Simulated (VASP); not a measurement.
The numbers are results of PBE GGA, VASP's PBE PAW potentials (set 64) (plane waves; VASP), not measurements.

VASP input:

**INCAR**
```
LMAXMIX=4   ! l cut-off of mixed one-centre charges
IDIPOL=3
LDIPOL=.True.
LORBIT=11   ! lm-projected
LREAL=.False.   ! projection in real space or not
NELM=100   ! most electronic steps
LCHARG=.False.
ISMEAR=1
ENCUT=400
GGA=PE   ! PBE
LWAVE=.False.
PREC=Normal
MAGMOM=16*2.5 0.0
LASPH=.True.
SYSTEM=Fe16F
EDIFF=1E-6
ALGO=Normal   ! blocked Davidson
ISPIN=2
SIGMA=0.1   ! width (eV)
NELMIN=4
DIPOL=0.5 0.5 0.5
LVHAR=.True.
```

### KPOINTS
```
Automatic mesh
0
Gamma
6 7 1
0 0 0
```

**POSCAR**
```
Fe16F
1
    5.6674620816     0.0000000000     0.0000000000
    2.8337310408     4.0075009450     0.0000000000
    0.0000000000     0.0000000000    19.8343291717
Fe F
16 1
Direct
  0.7500000000   0.5000000000   0.3484630000
  0.2500000000   0.5000000000   0.3484630000
  0.7500000000   0.0000000000   0.3484630000
  0.2500000000   0.0000000000   0.3484630000
  0.0000000000   0.0000000000   0.4494880000
  0.5000000000   0.0000000000   0.4494880000
  0.0000000000   0.5000000000   0.4494880000
  0.5000000000   0.5000000000   0.4494880000
  0.7500000000   0.5000000000   0.5505120000
  0.2500000000   0.5000000000   0.5505120000
  0.7500000000   0.0000000000   0.5505120000
  0.2500000000   0.0000000000   0.5505120000
  0.0000000000   0.0000000000   0.6515370000
  0.5000000000   0.0000000000   0.6515370000
  0.0000000000   0.5000000000   0.6515370000
  0.5000000000   0.5000000000   0.6515370000
  0.0000000000   0.0000000000   0.7456220000
```

POTCAR, in this order: Fe F (PBE.64 set). Program: vasp_std. Read from the step before: WAVECAR.

The resulting files:

**OSZICAR**
```
       N       E                     dE             d eps       ncg     rms          rms(c)
DAV:   1    -0.129778530207E+03   -0.12978E+03   -0.80828E-03 17089   0.902E-01    0.656E-01
DAV:   2    -0.130610767353E+03   -0.83224E+00   -0.19112E+00 14862   0.150E+01    0.101E+01
DAV:   3    -0.129771881471E+03    0.83889E+00   -0.16728E+00 14019   0.128E+01    0.128E+00
DAV:   4    -0.129773885765E+03   -0.20043E-02   -0.27884E-02 13083   0.170E+00    0.270E-01
DAV:   5    -0.129775007989E+03   -0.11222E-02   -0.51639E-03 10958   0.735E-01    0.325E-01
DAV:   6    -0.129774707137E+03    0.30085E-03   -0.16540E-03  9609   0.555E-01    0.101E-01
DAV:   7    -0.129774744807E+03   -0.37670E-04   -0.26824E-04  9598   0.128E-01    0.784E-02
DAV:   8    -0.129774736513E+03    0.82936E-05   -0.87110E-05 10369   0.123E-01    0.664E-02
DAV:   9    -0.129774713682E+03    0.22831E-04   -0.45848E-05 10290   0.101E-01    0.243E-02
DAV:  10    -0.129774713777E+03   -0.94435E-07   -0.84461E-06  9883   0.308E-02
   1 F= -.12977471E+03 E0= -.12977569E+03  d E =0.293174E-02  mag=    39.7571
```

### OUTCAR
```
------------------------ aborting loop because EDIFF is reached ----------------------------------------
  FORCE on cell =-STRESS in cart. coord.  units (eV):
  Direction    XX          YY          ZZ          XY          YZ          ZX
  --------------------------------------------------------------------------------------
  Total       -4.3579769     -3.2656904     -3.1144056      0.0000000      0.0000000      0.0000000
  in kB      -15.4994301    -11.6146417    -11.0765874      0.0000000      0.0000000      0.0000000
  external PRESSURE =     -12.7302197 kB  Pullay stress =       0.0000000 kB
  volume of cell :      450.48
      direct lattice vectors                 reciprocal lattice vectors
     5.667462082  0.000000000  0.000000000     0.176445821 -0.124766034  0.000000000
     2.833731041  4.007500945  0.000000000     0.000000000  0.249532068  0.000000000
     0.000000000  0.000000000 19.834329172     0.000000000  0.000000000  0.050417637
 POSITION                                       TOTAL-FORCE (eV/Angst)
 -----------------------------------------------------------------------------------
      5.66746      2.00375      6.91153        -0.000000     -0.014606      0.065288
      2.83373      2.00375      6.91153         0.000000      0.014606      0.065288
      4.25060      0.00000      6.91153         0.024713      0.000000      0.056712
      1.41687      0.00000      6.91153        -0.024713      0.000000      0.056712
      0.00000      0.00000      8.91529         0.000000      0.000000     -0.134306
      2.83373      0.00000      8.91529         0.000000      0.000000     -0.120987
      1.41687      2.00375      8.91529        -0.000000      0.000000     -0.208180
      4.25060      2.00375      8.91529         0.000000      0.000000     -0.208180
      5.66746      2.00375     10.91904         0.000000     -0.068224      0.178757
      2.83373      2.00375     10.91904         0.000000      0.068224      0.178757
      4.25060      0.00000     10.91904        -0.032329      0.000000      0.083018
      1.41687      0.00000     10.91904         0.032329     -0.000000      0.083018
      0.00000      0.00000     12.92280         0.000000      0.000000      1.599662
      2.83373      0.00000     12.92280         0.000000      0.000000     -0.602574
      1.41687      2.00375     12.92280         0.000000      0.000000     -0.110891
      4.25060      2.00375     12.92280         0.000000      0.000000     -0.110891
      0.00000      0.00000     14.78891         0.000000      0.000000     -0.871203
 -----------------------------------------------------------------------------------
    total drift:                               -0.000069     -0.000100     -0.004320
  FREE ENERGIE OF THE ION-ELECTRON SYSTEM (eV)
  ---------------------------------------------------
  free  energy   TOTEN  =      -129.7747137765 eV

  energy  without entropy=     -129.7776455164  energy(sigma->0) =     -129.77569102

 total charge

# of ion       s       p       d       tot
------------------------------------------
    1        0.476   0.397   6.217   7.090
    2        0.476   0.397   6.217   7.090
    3        0.476   0.397   6.216   7.090
    4        0.476   0.397   6.216   7.090
    5        0.482   0.532   6.251   7.266
    6        0.483   0.531   6.252   7.267
    7        0.483   0.531   6.252   7.266
    8        0.483   0.531   6.252   7.266
    9        0.481   0.533   6.253   7.267
   10        0.481   0.533   6.253   7.267
   11        0.485   0.534   6.253   7.271
   12        0.485   0.534   6.253   7.271
   13        0.479   0.505   6.222   7.206
   14        0.474   0.382   6.235   7.091
   15        0.466   0.381   6.226   7.073
   16        0.466   0.381   6.226   7.073
   17        1.780   4.282   0.000   6.062
--------------------------------------------------
tot          9.432  11.782  99.792 121.007

 magnetization (x)

# of ion       s       p       d       tot
------------------------------------------
    1       -0.006  -0.015   2.589   2.568
    2       -0.006  -0.015   2.589   2.568
    3       -0.005  -0.016   2.594   2.574
    4       -0.005  -0.016   2.594   2.574
    5       -0.016  -0.055   2.368   2.297
    6       -0.015  -0.057   2.392   2.320
    7       -0.016  -0.056   2.391   2.319
    8       -0.016  -0.056   2.391   2.319
    9       -0.015  -0.055   2.368   2.298
   10       -0.015  -0.055   2.368   2.298
   11       -0.013  -0.056   2.320   2.251
   12       -0.013  -0.056   2.320   2.251
   13       -0.009  -0.000   2.399   2.390
   14        0.001  -0.008   2.689   2.682
   15        0.001  -0.005   2.714   2.709
   16        0.001  -0.005   2.714   2.709
   17        0.002   0.121   0.000   0.123
--------------------------------------------------
tot         -0.145  -0.404  39.800  39.251
```
(Selected blocks of OUTCAR.)

File OUTCAR:
```
 val. band max:       -0.5468452696   @ k =   0.3333  -0.0000   0.0000

 cond. band min:      -0.5454427421   @ k =  -0.1667   0.4286   0.0000


 Fermi energy:        -0.5458709591

 spin component 1

 k-point     1 :       0.0000    0.0000    0.0000
  band No.  band energies     occupation
      1     -23.2037      1.00000
      2      -8.5297      1.00000
      3      -7.3345      1.00000
      4      -5.9821      1.00000
      5      -5.6865      1.00000
      6      -5.4691      1.00000
      7      -5.4091      1.00000
      8      -5.3671      1.00000
      9      -5.2334      1.00000
     10      -5.2307      1.00000
     11      -5.2041      1.00000
     12      -5.1920      1.00000
     13      -5.1333      1.00000
     14      -4.9554      1.00000
     15      -4.9515      1.00000
     16      -4.8644      1.00000
     17      -4.7269      1.00000
     18      -4.7137      1.00000
     19      -4.6789      1.00000
     20      -4.6052      1.00000
     21      -4.5398      1.00000
     22      -4.3681      1.00000
     23      -3.9421      1.00000
     24      -3.8797      1.00000
     25      -3.8786      1.00000
     26      -3.8602      1.00000
     27      -3.8503      1.00000
     28      -3.8052      1.00000
     29      -3.7954      1.00000
     30      -3.7532      1.00000
     31      -3.6969      1.00000
     32      -3.6320      1.00000
     33      -3.6085      1.00000
     34      -3.3767      1.00000
     35      -3.2781      1.00000
     36      -3.0706      1.00000
     37      -2.9836      1.00000
     38      -2.9553      1.00000
     39      -2.9378      1.00000
     40      -2.8428      1.00000
     41      -2.7938      1.00000
     42      -2.7541      1.00000
     43      -2.7399      1.00000
     44      -2.6456      1.00000
     45      -2.5184      1.00000
     46      -2.1348      1.00000
     47      -2.1196      1.00000
     48      -1.9987      1.00000
     49      -1.9334      1.00000
...
```

This is a single-point run at fixed, unrelaxed positions: the electronic steps converged, but forces of up to 1.6 eV/Å remain on the atoms.  At this cut-off the stress carries a Pulay error, which pulls relaxed volumes low. The moments were started parallel, and other spin orders were not tried in this run.

The cell is a thin slab with vacuum, built from Fe (bcc): (110) face, F adsorbed.
